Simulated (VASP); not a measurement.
VASP ran on this input.

**KPOINTS**
```
Automatic mesh
0
Gamma
6 6 6
0 0 0
```

File POSCAR:
```
EuGe
1
    2.3226950000    -5.5929450000     0.0000000000
    2.3226950000     5.5929450000     0.0000000000
    0.0000000000     0.0000000000     4.0651900000
Eu Ge
2 2
Direct
  0.1395600000   0.8604400000   0.7500000000
  0.8604400000   0.1395600000   0.2500000000
  0.4279400000   0.5720600000   0.7500000000
  0.5720600000   0.4279400000   0.2500000000
```

INCAR:
```
SYSTEM = EuGe
PREC = Accurate
ENCUT = 400
EDIFF = 1E-6
NELM = 3
ALGO = Normal
LREAL = .FALSE.
LASPH = .TRUE.
ISMEAR = 1
SIGMA = 0.1
GGA = PE
LMAXMIX = 6
ISPIN = 2
LORBIT = 10
LWAVE = .FALSE.
LCHARG = .FALSE.
ISIF = 2
```

POTCAR, in this order: Eu_2 Ge_d (PBE.64 set). Program: vasp_std. The INCAR's line for the spin-polarised start is left out here.

The run wrote:

**standard output**
```
 POSCAR found type information on POSCAR EuGe
 POSCAR found :  2 types and       4 ions
 Reading from existing POTCAR
 Reading from existing POTCAR
 LDA part: xc-table for (Slater+PW92), standard interpolation
 POSCAR, INCAR and KPOINTS ok, starting setup
 WAVECAR not read
 entering main loop
       N       E                     dE             d eps       ncg     rms          rms(c)
DAV:   1     0.353125539172E+03    0.35313E+03   -0.18012E+04  5540   0.268E+03
DAV:   2     0.371094915354E+02   -0.31602E+03   -0.31291E+03  6720   0.701E+02
DAV:   3    -0.137811193101E+02   -0.50891E+02   -0.49081E+02  8744   0.195E+02

 -----------------------------------------------------------------------------
|                                                                             |
|           W    W    AA    RRRRR   N    N  II  N    N   GGGG   !!!           |
|           W    W   A  A   R    R  NN   N  II  NN   N  G    G  !!!           |
|           W    W  A    A  R    R  N N  N  II  N N  N  G       !!!           |
|           W WW W  AAAAAA  RRRRR   N  N N  II  N  N N  G  GGG   !            |
|           WW  WW  A    A  R   R   N   NN  II  N   NN  G    G                |
|           W    W  A    A  R    R  N    N  II  N    N   GGGG   !!!           |
|                                                                             |
|     The electronic self-consistency was not achieved in the given           |
|     number of steps (NELM). The forces and other quantities evaluated       |
|     might not be reliable so examine the results carefully. If you find     |
|     spurious results, we suggest increasing NELM, if you were close to      |
|     convergence or switching to a different ALGO or adjusting the           |
|     density mixing parameters otherwise.                                    |
|                                                                             |
 -----------------------------------------------------------------------------

   1 F= -.13781119E+02 E0= -.13781409E+02  d E =0.869774E-03  mag=     0.0248
```

**OUTCAR**
```
------------------------ aborting loop EDIFF was not reached (unconverged)  ----------------------------
  FORCE on cell =-STRESS in cart. coord.  units (eV):
  Direction    XX          YY          ZZ          XY          YZ          ZX
  --------------------------------------------------------------------------------------
  Total       13.4923289     19.3408439     17.2638510      0.0000000      0.0000000      0.0000000
  in kB      204.6698741    293.3880520    261.8814173      0.0000000      0.0000000      0.0000000
  external PRESSURE =     253.3131145 kB  Pullay stress =       0.0000000 kB
  volume of cell :      105.62
      direct lattice vectors                 reciprocal lattice vectors
     2.322695000 -5.592945000  0.000000000     0.215267179 -0.089398340  0.000000000
     2.322695000  5.592945000  0.000000000     0.215267179  0.089398340  0.000000000
     0.000000000  0.000000000  4.065190000     0.000000000  0.000000000  0.245990962
 POSITION                                       TOTAL-FORCE (eV/Angst)
 -----------------------------------------------------------------------------------
      2.32269      4.03184      3.04889         0.000000      0.545305      0.000000
      2.32269     -4.03184      1.01630         0.000000     -0.545305      0.000000
      2.32269      0.80606      3.04889         0.000000     -0.240857      0.000000
      2.32269     -0.80606      1.01630         0.000000      0.240857     -0.000000
 -----------------------------------------------------------------------------------
    total drift:                                0.000000      0.000000      0.000000
  FREE ENERGIE OF THE ION-ELECTRON SYSTEM (eV)
  ---------------------------------------------------
  free  energy   TOTEN  =       -13.7811193101 eV

  energy  without entropy=      -13.7819890840  energy(sigma->0) =      -13.78140923

 total charge

# of ion       s       p       d       tot
------------------------------------------
    1        0.316   6.501   0.705   7.522
    2        0.316   6.501   0.705   7.522
    3        1.183   1.235   9.966  12.384
    4        1.183   1.235   9.966  12.384
--------------------------------------------------
tot          2.996  15.472  21.342  39.811

 magnetization (x)

# of ion       s       p       d       tot
------------------------------------------
    1       -0.004   0.007   0.004   0.008
    2       -0.004   0.007   0.004   0.008
    3        0.004   0.006   0.001   0.010
    4        0.004   0.006   0.001   0.010
--------------------------------------------------
tot          0.001   0.027   0.010   0.037
```
(Selected blocks of OUTCAR.)

Problem. Read the log: what went wrong, and how is it fixed?

Solution. The cause: NELM is too small, so the electronic loop ends before EDIFF is met. The run did not converge; its last values are not results. Against the sound run, the energy per atom (σ→0) rises by 0.569 eV/atom; the pressure increases by 25.97 GPa; the largest force rises by 0.336 eV/Å; the cell moment goes up by 0.02 μB. To mend it, set NELM = 100.

The mended run (PBE GGA, plane waves, VASP's PBE PAW potentials (set 64)) converges, and its OSZICAR ends with
```
   1 F= -.16056075E+02 E0= -.16055891E+02  d E =-.552054E-03  mag=     0.0000
```

The structure comes from a computed database's EuGe entry (Cmcm); how it stands against other phases isn't given here. The cell was not relaxed at this level. The 4f electrons are frozen in the core of the lanthanide potential, so the 4f levels and their magnetism are missing.
